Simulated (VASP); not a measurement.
Computed with LDA (Ceperley-Alder, Perdew-Zunger), VASP's LDA PAW potentials (set 64) (plane waves; VASP).

A VASP calculation is set up with these files.

### QPOINTS
```
k-points along high-symmetry lines
13
Line-mode
Cartesian
  0.000000   0.000000   0.000000 ! GAMMA
  0.000000   0.178111   0.000000 ! X

  0.000000   0.178111   0.000000 ! X
  0.044528   0.178111   0.044528 ! U

  0.133583   0.133583   0.000000 ! K
  0.000000   0.000000   0.000000 ! GAMMA

  0.000000   0.000000   0.000000 ! GAMMA
  0.089055   0.089055   0.089055 ! L

  0.089055   0.089055   0.089055 ! L
  0.089055   0.178111   0.000000 ! W

  0.089055   0.178111   0.000000 ! W
  0.000000   0.178111   0.000000 ! X
```

**INCAR**
```
# general
SYSTEM          =Ge
PREC            =Accurate
ENCUT           =400
LREAL           =.False.
LASPH           =.True.

# electronic loop
EDIFF           =1E-7
NELM            =100
ALGO            =Normal
LMAXMIX         =4

# smearing
ISMEAR          =0
SIGMA           =0.05

# ions
IBRION          =6
NSW             =1
ISIF            =2
POTIM           =0.015
NFREE           =2

# output
LWAVE           =.False.
LCHARG          =.False.

# other
LPHON_DISPERSION=.True.
```

**POSCAR**
```
Ge
1
    0.0000000000     8.4217185858     8.4217185858
    8.4217185858     0.0000000000     8.4217185858
    8.4217185858     8.4217185858     0.0000000000
Ge
54
Direct
  0.0000000000   0.0000000000   0.0000000000
  0.0000000000   0.0000000000   0.3333333333
  0.0000000000   0.0000000000   0.6666666667
  0.0000000000   0.3333333333   0.0000000000
  0.0000000000   0.3333333333   0.3333333333
  0.0000000000   0.3333333333   0.6666666667
  0.0000000000   0.6666666667   0.0000000000
  0.0000000000   0.6666666667   0.3333333333
  0.0000000000   0.6666666667   0.6666666667
  0.3333333333   0.0000000000   0.0000000000
  0.3333333333   0.0000000000   0.3333333333
  0.3333333333   0.0000000000   0.6666666667
  0.3333333333   0.3333333333   0.0000000000
  0.3333333333   0.3333333333   0.3333333333
  0.3333333333   0.3333333333   0.6666666667
  0.3333333333   0.6666666667   0.0000000000
  0.3333333333   0.6666666667   0.3333333333
  0.3333333333   0.6666666667   0.6666666667
  0.6666666667   0.0000000000   0.0000000000
  0.6666666667   0.0000000000   0.3333333333
  0.6666666667   0.0000000000   0.6666666667
  0.6666666667   0.3333333333   0.0000000000
  0.6666666667   0.3333333333   0.3333333333
  0.6666666667   0.3333333333   0.6666666667
  0.6666666667   0.6666666667   0.0000000000
  0.6666666667   0.6666666667   0.3333333333
  0.6666666667   0.6666666667   0.6666666667
  0.0833333333   0.0833333333   0.0833333333
  0.0833333333   0.0833333333   0.4166666667
  0.0833333333   0.0833333333   0.7500000000
  0.0833333333   0.4166666667   0.0833333333
  0.0833333333   0.4166666667   0.4166666667
  0.0833333333   0.4166666667   0.7500000000
  0.0833333333   0.7500000000   0.0833333333
  0.0833333333   0.7500000000   0.4166666667
  0.0833333333   0.7500000000   0.7500000000
  0.4166666667   0.0833333333   0.0833333333
  0.4166666667   0.0833333333   0.4166666667
  0.4166666667   0.0833333333   0.7500000000
  0.4166666667   0.4166666667   0.0833333333
  0.4166666667   0.4166666667   0.4166666667
  0.4166666667   0.4166666667   0.7500000000
  0.4166666667   0.7500000000   0.0833333333
  0.4166666667   0.7500000000   0.4166666667
  0.4166666667   0.7500000000   0.7500000000
  0.7500000000   0.0833333333   0.0833333333
  0.7500000000   0.0833333333   0.4166666667
  0.7500000000   0.0833333333   0.7500000000
  0.7500000000   0.4166666667   0.0833333333
  0.7500000000   0.4166666667   0.4166666667
  0.7500000000   0.4166666667   0.7500000000
  0.7500000000   0.7500000000   0.0833333333
  0.7500000000   0.7500000000   0.4166666667
  0.7500000000   0.7500000000   0.7500000000
```

File KPOINTS:
```
Automatic mesh
0
Gamma
2 2 2
0 0 0
```

POTCAR, in this order: Ge_d (LDA.64 set). Program: vasp_std.

The resulting files:

OSZICAR:
```
       N       E                     dE             d eps       ncg     rms          rms(c)
DAV:   1     0.117994908517E+05    0.11799E+05   -0.25012E+05  2750   0.405E+03
DAV:   2     0.237738480434E+04   -0.94221E+04   -0.91422E+04  2718   0.926E+02
DAV:   3     0.991907024469E+02   -0.22782E+04   -0.21567E+04  2750   0.267E+02
DAV:   4    -0.259217678845E+03   -0.35841E+03   -0.33836E+03  3047   0.106E+02
DAV:   5    -0.283690668282E+03   -0.24473E+02   -0.23941E+02  3052   0.273E+01    0.189E+01
DAV:   6    -0.280944699920E+03    0.27460E+01   -0.85545E+00  3028   0.452E+00    0.992E+00
DAV:   7    -0.279292042508E+03    0.16527E+01   -0.21713E+00  3588   0.202E+00    0.132E+00
DAV:   8    -0.279290559020E+03    0.14835E-02   -0.17686E-01  3204   0.607E-01    0.580E-01
DAV:   9    -0.279294168485E+03   -0.36095E-02   -0.51908E-03  2996   0.138E-01    0.745E-02
DAV:  10    -0.279294103408E+03    0.65078E-04   -0.20613E-04  3516   0.261E-02    0.361E-02
DAV:  11    -0.279294114984E+03   -0.11577E-04   -0.29629E-05  3244   0.709E-03    0.406E-03
DAV:  12    -0.279294115777E+03   -0.79261E-06   -0.20274E-06  2420   0.219E-03    0.410E-03
DAV:  13    -0.279294115787E+03   -0.10186E-07   -0.12322E-07  1948   0.628E-04
   1 F= -.27929412E+03 E0= -.27929004E+03  d E =-.815781E-02
 Found     1 degrees of freedom:
       N       E                     dE             d eps       ncg     rms          rms(c)
DAV:   1    -0.279291173437E+03    0.29423E-02   -0.10036E+00  5004   0.163E+00    0.777E-02
DAV:   2    -0.279292787939E+03   -0.16145E-02   -0.16747E-02  6276   0.326E-01    0.360E-02
DAV:   3    -0.279292815879E+03   -0.27940E-04   -0.56677E-04  5484   0.190E-01    0.198E-02
DAV:   4    -0.279292815630E+03    0.24855E-06   -0.90418E-05  5484   0.125E-01    0.876E-03
DAV:   5    -0.279292820223E+03   -0.45925E-05   -0.61765E-05  5020   0.437E-02    0.314E-03
DAV:   6    -0.279292821803E+03   -0.15806E-05   -0.18456E-05  5212   0.230E-02    0.230E-03
DAV:   7    -0.279292822046E+03   -0.24249E-06   -0.38672E-06  4788   0.166E-02    0.131E-03
DAV:   8    -0.279292822078E+03   -0.32480E-07   -0.71323E-07  4596   0.762E-03
   2 F= -.27929282E+03 E0= -.27928874E+03  d E =-.816589E-02
       N       E                     dE             d eps       ncg     rms          rms(c)
DAV:   1    -0.279287216049E+03    0.56060E-02   -0.32830E+00  4951   0.293E+00    0.148E-01
DAV:   2    -0.279292673205E+03   -0.54572E-02   -0.57076E-02  6292   0.667E-01    0.713E-02
DAV:   3    -0.279292785598E+03   -0.11239E-03   -0.23852E-03  5508   0.404E-01    0.378E-02
DAV:   4    -0.279292794480E+03   -0.88819E-05   -0.41527E-04  5308   0.209E-01    0.157E-02
DAV:   5    -0.279292813903E+03   -0.19423E-04   -0.25058E-04  5036   0.991E-02    0.634E-03
DAV:   6    -0.279292820077E+03   -0.61738E-05   -0.75651E-05  5188   0.550E-02    0.400E-03
DAV:   7    -0.279292821408E+03   -0.13318E-05   -0.17989E-05  5548   0.318E-02    0.227E-03
DAV:   8    -0.279292821828E+03   -0.41921E-06   -0.52869E-06  5244   0.149E-02    0.912E-04
DAV:   9    -0.279292822185E+03   -0.35777E-06   -0.37250E-06  4188   0.983E-03    0.875E-04
DAV:  10    -0.279292822177E+03    0.84692E-08   -0.25719E-07  3420   0.655E-03
   3 F= -.27929282E+03 E0= -.27928874E+03  d E =-.816591E-02
```

OUTCAR:
```
------------------------ aborting loop because EDIFF is reached ----------------------------------------
  FORCE on cell =-STRESS in cart. coord.  units (eV):
  Direction    XX          YY          ZZ          XY          YZ          ZX
  --------------------------------------------------------------------------------------
  Total       -0.3135266     -0.3112489     -0.3112489     -0.0000000     -0.1346590      0.0000000
  in kB       -0.4204873     -0.4174325     -0.4174325     -0.0000000     -0.1805983      0.0000000
  external PRESSURE =      -0.4184508 kB  Pullay stress =       0.0000000 kB
  volume of cell :     1194.63
      direct lattice vectors                 reciprocal lattice vectors
     0.000000000  8.421718586  8.421718586    -0.059370305  0.059370305  0.059370305
     8.421718586  0.000000000  8.421718586     0.059370305 -0.059370305  0.059370305
     8.421718586  8.421718586  0.000000000     0.059370305  0.059370305 -0.059370305
 POSITION                                       TOTAL-FORCE (eV/Angst)
 -----------------------------------------------------------------------------------
     -0.01500      0.00000      0.00000         0.177131     -0.000000     -0.000000
      2.80724      2.80724      0.00000        -0.003946     -0.003392     -0.000941
      5.61448      5.61448      0.00000        -0.002990     -0.002443      0.001044
      2.80724      0.00000      2.80724        -0.003946     -0.000941     -0.003392
      5.61448      2.80724      2.80724        -0.002423     -0.000045     -0.000045
      8.42172      5.61448      2.80724         0.005966      0.001498     -0.001498
      5.61448      0.00000      5.61448        -0.002990      0.001044     -0.002443
      8.42172      2.80724      5.61448         0.005966     -0.001498      0.001498
     11.22896      5.61448      5.61448        -0.000967     -0.001492     -0.001492
      0.00000      2.80724      2.80724         0.005992      0.000479      0.000479
      2.80724      5.61448      2.80724        -0.000921     -0.001552      0.001552
      5.61448      8.42172      2.80724        -0.002990     -0.001044      0.002443
      2.80724      2.80724      5.61448        -0.000921      0.001552     -0.001552
      5.61448      5.61448      5.61448        -0.002423      0.000045      0.000045
      8.42172      8.42172      5.61448        -0.001682      0.000005     -0.002835
      5.61448      2.80724      8.42172        -0.002990      0.002443     -0.001044
      8.42172      5.61448      8.42172        -0.001682     -0.002835      0.000005
     11.22896      8.42172      8.42172         0.001197      0.000000      0.000000
      0.00000      5.61448      5.61448         0.005992     -0.000479     -0.000479
      2.80724      8.42172      5.61448        -0.003946      0.000941      0.003392
      5.61448     11.22896      5.61448        -0.002356     -0.000096      0.000096
      2.80724      5.61448      8.42172        -0.003946      0.003392      0.000941
      5.61448      8.42172      8.42172        -0.004475      0.000000      0.000000
      8.42172     11.22896      8.42172        -0.001682      0.002835     -0.000005
      5.61448      5.61448     11.22896        -0.002356      0.000096     -0.000096
      8.42172      8.42172     11.22896        -0.001682     -0.000005      0.002835
     11.22896     11.22896     11.22896        -0.000967      0.001492      0.001492
      1.40362      1.40362      1.40362        -0.043648     -0.030845     -0.030845
      4.21086      4.21086      1.40362         0.000932      0.000379     -0.002832
      7.01810      7.01810      1.40362        -0.042826     -0.030572      0.030572
      4.21086      1.40362      4.21086         0.000932     -0.002832      0.000379
      7.01810      4.21086      4.21086        -0.001220      0.000000      0.000000
      9.82534      7.01810      4.21086         0.002365      0.000804      0.000692
      7.01810      1.40362      7.01810        -0.042826      0.030572     -0.030572
      9.82534      4.21086      7.01810         0.002365      0.000692      0.000804
     12.63258      7.01810      7.01810         0.001125      0.000150      0.000150
      1.40362      4.21086      4.21086        -0.006797      0.000000      0.000000
      4.21086      7.01810      4.21086         0.000932      0.002832     -0.000379
      7.01810      9.82534      4.21086         0.001377      0.001788     -0.000602
      4.21086      4.21086      7.01810         0.000932     -0.000379      0.002832
      7.01810      7.01810      7.01810         0.002248      0.000877      0.000877
      9.82534      9.82534      7.01810         0.000749     -0.000622      0.000622
      7.01810      4.21086      9.82534         0.001377     -0.000602      0.001788
      9.82534      7.01810      9.82534         0.000749      0.000622     -0.000622
     12.63258      9.82534      9.82534         0.001125     -0.000150     -0.000150
      1.40362      7.01810      7.01810        -0.043648      0.030845      0.030845
      4.21086      9.82534      7.01810         0.001218      0.001143     -0.001143
      7.01810     12.63258      7.01810         0.001377      0.000602     -0.001788
      4.21086      7.01810      9.82534         0.001218     -0.001143      0.001143
      7.01810      9.82534      9.82534         0.002248     -0.000877     -0.000877
      9.82534     12.63258      9.82534         0.002365     -0.000692     -0.000804
      7.01810      7.01810     12.63258         0.001377     -0.001788      0.000602
      9.82534      9.82534     12.63258         0.002365     -0.000804     -0.000692
     12.63258     12.63258     12.63258         0.001621      0.000000      0.000000
 -----------------------------------------------------------------------------------
    total drift:                                0.002191     -0.000002     -0.000002
  FREE ENERGIE OF THE ION-ELECTRON SYSTEM (eV)
  ---------------------------------------------------
  free  energy   TOTEN  =      -279.2928221769 eV

  energy  without entropy=     -279.2846562654  energy(sigma->0) =     -279.28873922
```
(Selected blocks of OUTCAR.)

The cell is a supercell, built from Ge (diamond).
